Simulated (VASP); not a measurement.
An input for the unnamed code (written as the equivalent of a VASP run, and not itself run):

Unnamed-code input:
```yaml
crystal:
  lattice:
    - [0.0000000, 2.5700000, 2.5700000]
    - [2.5700000, 0.0000000, 2.5700000]
    - [2.5700000, 2.5700000, 0.0000000]
  atoms:
    - { symbol: Be, position: [0.0000000, 0.0000000, 0.0000000] }
    - { symbol: Se, position: [0.2500000, 0.2500000, 0.2500000] }
kpoints:
  mp_grid: { grid: [8, 8, 8] }
hamiltonian:
  xc: r2scan
  pseudopotentials: { kind: paw }
scf:
  occupations: { method: gaussian, width: 0.05 }
  max_iter: 100
relax:
  max_steps: 60
  f_tol: 0.01
  cell: {}
output: { forces: true, stress: true, eigenvalues: true }
```

Problem. Write the VASP files for the same calculation (r2SCAN).

Solution. This is not unique; one that fits is 
**POSCAR**
```
BeSe
1
    0.0000000000     2.5700000000     2.5700000000
    2.5700000000     0.0000000000     2.5700000000
    2.5700000000     2.5700000000     0.0000000000
Be Se
1 1
Direct
  0.0000000000   0.0000000000   0.0000000000
  0.2500000000   0.2500000000   0.2500000000
```

KPOINTS:
```
Automatic
0
Gamma
 8 8 8
0 0 0
```

INCAR:
```
! general
SYSTEM  = BeSe
PREC    = Accurate
ENCUT   = 520
LREAL   = .False.
LASPH   = .True.

! electronic loop
EDIFF   = 1E-6
NELM    = 100
ALGO    = Normal
LMAXMIX = 4
LMIXTAU = .True.

! smearing
ISMEAR  = 0
SIGMA   = 0.05

! functional
METAGGA = R2SCAN

! ions
IBRION  = 2
NSW     = 60
ISIF    = 3
EDIFFG  = -0.01

! output
LWAVE   = .False.
LCHARG  = .False.
```

POTCAR, in this order: Be Se (PBE.64 set). Program: vasp_std.

What does not carry over: each code has its own PAW files, so the cut-off isn't converted (ENCUT is set for VASP's; basis.ecutwfc is left out, and the unnamed code then takes the one that its files recommend); the unnamed code stops its SCF on the density residual and VASP on the energy change (EDIFF).

The compound is BeSe in the zinc blende structure. This run relaxes it. Symmetry was kept, so distortions that lower it aren't found.
